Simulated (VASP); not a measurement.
Calculation: PBE GGA, VASP's PBE PAW potentials (set 64) (plane waves; VASP).

VASP input:

**KPOINTS**
```
Automatic mesh
0
Gamma
10 10 10
0 0 0
```

File POSCAR:
```
Li(CuP)2
1
   -1.9254100000     1.9254100000     4.7325900000
    1.9254100000    -1.9254100000     4.7325900000
    1.9254100000     1.9254100000    -4.7325900000
Li Cu P
1 2 2
Direct
  0.0000000000   0.0000000000   0.0000000000
  0.7500000000   0.2500000000   0.5000000000
  0.2500000000   0.7500000000   0.5000000000
  0.6126600000   0.6126600000   0.0000000000
  0.3873400000   0.3873400000   0.0000000000
```

**INCAR**
```
SYSTEM = Li(CuP)2
PREC = Accurate; ENCUT = 520; LREAL = .False.
LASPH = .True.
EDIFF = 1E-6; NELM = 100; ALGO = Normal
LMAXMIX = 4
ISMEAR = 1; SIGMA = 0.1
GGA = PE
ISIF = 2
LWAVE = .False.; LCHARG = .False.
```

POTCAR, in this order: Li_sv Cu P (PBE.64 set). Program: vasp_std.

What VASP printed:

OUTCAR:
```
 ion  position               nearest neighbor table
   1  0.000  0.000  0.000-
   2  0.750  0.250  0.500-   5 2.32   4 2.32   5 2.32   4 2.32   3 2.72   3 2.72   3 2.72   3 2.72
  LATTYP: Found a body centered tetragonal cell.
 ALAT       =     3.8508200000
 C/A-ratio  =     2.4579647971
 Subroutine PRICEL returns:
 Original cell was already a primitive cell.
 Subroutine GETGRP returns: Found 16 space group operations
The static configuration has the point symmetry D_4h.
The dynamic configuration has the point symmetry D_4h.
 Subroutine INISYM returns: Found 16 space group operations
 Subroutine IBZKPT returns following result:
 Found    102 irreducible k-points:

 Following reciprocal coordinates:
            Coordinates               Weight
  0.000000  0.000000  0.000000      1.000000
  0.100000  0.000000 -0.000000      8.000000
  0.200000  0.000000 -0.000000      8.000000
  0.300000  0.000000  0.000000      8.000000
  0.400000  0.000000  0.000000      8.000000
  0.500000  0.000000  0.000000      4.000000
  0.100000  0.100000 -0.000000      8.000000
  0.200000  0.100000  0.000000     16.000000
  0.300000  0.100000  0.000000     16.000000
  0.400000  0.100000  0.000000     16.000000
  0.500000  0.100000  0.000000     16.000000
 -0.400000  0.100000  0.000000     16.000000
 -0.300000  0.100000 -0.000000     16.000000
 -0.200000  0.100000  0.000000     16.000000
 -0.100000  0.100000  0.000000      4.000000
  0.200000  0.200000 -0.000000      8.000000
  0.300000  0.200000  0.000000     16.000000
  0.400000  0.200000  0.000000     16.000000
  0.500000  0.200000  0.000000     16.000000
 -0.400000  0.200000 -0.000000     16.000000
 -0.300000  0.200000 -0.000000     16.000000
 -0.200000  0.200000  0.000000      4.000000
  0.300000  0.300000  0.000000      8.000000
  0.400000  0.300000  0.000000     16.000000
  0.500000  0.300000  0.000000     16.000000
 -0.400000  0.300000  0.000000     16.000000
 -0.300000  0.300000  0.000000      4.000000
  0.400000  0.400000  0.000000      8.000000
  0.500000  0.400000  0.000000     16.000000
 -0.400000  0.400000  0.000000      4.000000
  0.500000  0.500000  0.000000      2.000000
  0.100000  0.100000  0.100000      8.000000
  0.200000  0.100000  0.100000     16.000000
  0.300000  0.100000  0.100000     16.000000
  0.400000  0.100000  0.100000      8.000000
 -0.100000  0.100000  0.100000      4.000000
  0.200000  0.200000  0.100000      8.000000
  0.300000  0.200000  0.100000     16.000000
  0.400000  0.200000  0.100000     16.000000
  0.500000  0.200000  0.100000     16.000000
   k-points           NKPTS =    102   k-points in BZ     NKDIM =    102   number of bands    NBANDS=     21
   number of dos      NEDOS =    301   number of ions     NIONS =      5
   total plane-waves  NPLWV =  74088
   dimension x,y,z NGX =    42 NGY =   42 NGZ =   42
   dimension x,y,z NGXF=    84 NGYF=   84 NGZF=   84
   ions per type =               1   2   2
   PREC   = accura    normal or accurate (medium, high low for compatibility)
   ISTART =      0    job   : 0-new  1-cont  2-samecut
   ICHARG =      2    charge: 1-file 2-atom 10-const
   ISPIN  =      1    spin polarized calculation?
   LNONCOLLINEAR =      F non collinear calculations
   LSORBIT =      F    spin-orbit coupling
   INIWAV =      1    electr: 0-lowe 1-rand  2-diag
   ENCUT  =  520.0 eV  38.22 Ry    6.18 a.u.  10.15 10.15 10.15*2*pi/ulx,y,z
   NELM   =    100;   NELMIN=  2; NELMDL= -5     # of ELM steps
   EDIFF  = 0.1E-05   stopping-criterion for ELM
   LREAL  =      F    real-space projection
   NLSPLINE    = F    spline interpolate recip. space projectors
...
```

### OSZICAR
```
       N       E                     dE             d eps       ncg     rms          rms(c)
DAV:   1     0.240312374791E+03    0.24031E+03   -0.14827E+04  4284   0.207E+03
DAV:   2    -0.319996013620E+01   -0.24351E+03   -0.23785E+03  4284   0.384E+02
DAV:   3    -0.242894796340E+02   -0.21090E+02   -0.20547E+02  6179   0.132E+02
DAV:   4    -0.256150706371E+02   -0.13256E+01   -0.13173E+01  7964   0.298E+01
DAV:   5    -0.256431337237E+02   -0.28063E-01   -0.28033E-01  5913   0.398E+00    0.181E+01
DAV:   6    -0.270931632965E+02   -0.14500E+01   -0.91792E+01  6043   0.241E+02    0.148E+01
DAV:   7    -0.217643712757E+02    0.53288E+01   -0.20457E+01  5268   0.128E+02    0.548E+00
DAV:   8    -0.217869465729E+02   -0.22575E-01   -0.37133E+00  6841   0.304E+01    0.236E+00
DAV:   9    -0.217799845147E+02    0.69621E-02   -0.22941E-01  6908   0.481E+00    0.511E-01
DAV:  10    -0.217794468962E+02    0.53762E-03   -0.10992E-02  6935   0.945E-01    0.464E-01
DAV:  11    -0.217768805670E+02    0.25663E-02   -0.17124E-02  6788   0.382E+00    0.125E-01
DAV:  12    -0.217769959704E+02   -0.11540E-03   -0.34553E-03  6901   0.755E-01    0.863E-02
DAV:  13    -0.217769895136E+02    0.64568E-05   -0.18533E-04  6922   0.241E-01    0.691E-02
DAV:  14    -0.217769043539E+02    0.85160E-04   -0.31031E-04  7229   0.480E-01    0.215E-02
DAV:  15    -0.217769106937E+02   -0.63398E-05   -0.58285E-05  6657   0.730E-02    0.105E-02
DAV:  16    -0.217769098205E+02    0.87320E-06   -0.16341E-06  3614   0.350E-02
   1 F= -.21776910E+02 E0= -.21777033E+02  d E =0.368541E-03
```

### OUTCAR
```
------------------------ aborting loop because EDIFF is reached ----------------------------------------
  FORCE on cell =-STRESS in cart. coord.  units (eV):
  Direction    XX          YY          ZZ          XY          YZ          ZX
  --------------------------------------------------------------------------------------
  Total        1.3550821      1.3550821      1.3719494      0.0000000      0.0000000      0.0000000
  in kB       30.9364780     30.9364780     31.3215570      0.0000000      0.0000000      0.0000000
  external PRESSURE =      31.0648376 kB  Pullay stress =       0.0000000 kB
  volume of cell :       70.18
      direct lattice vectors                 reciprocal lattice vectors
    -1.925410000  1.925410000  4.732590000     0.000000000  0.259684950  0.105650394
     1.925410000 -1.925410000  4.732590000     0.259684950  0.000000000  0.105650394
     1.925410000  1.925410000 -4.732590000     0.259684950  0.259684950  0.000000000
 POSITION                                       TOTAL-FORCE (eV/Angst)
 -----------------------------------------------------------------------------------
      0.00000      0.00000      0.00000         0.000000      0.000000     -0.000000
      0.00000      1.92541      2.36630         0.000000      0.000000     -0.000000
      1.92541      0.00000      2.36630         0.000000      0.000000     -0.000000
      0.00000      0.00000      5.79894        -0.000000     -0.000000     -0.044636
      0.00000      0.00000      3.66624         0.000000      0.000000      0.044636
 -----------------------------------------------------------------------------------
    total drift:                               -0.000000     -0.000000      0.000000
  FREE ENERGIE OF THE ION-ELECTRON SYSTEM (eV)
  ---------------------------------------------------
  free  energy   TOTEN  =       -21.7769098205 eV

  energy  without entropy=      -21.7772783615  energy(sigma->0) =      -21.77703267
```
(Selected blocks of OUTCAR.)

The structure comes from a computed database's Cu2LiP2 entry (I4/mmm); how it stands against other phases isn't given here. The cell was not relaxed at this level. The electron count is odd and the run is not spin-polarised, which forces a metal.
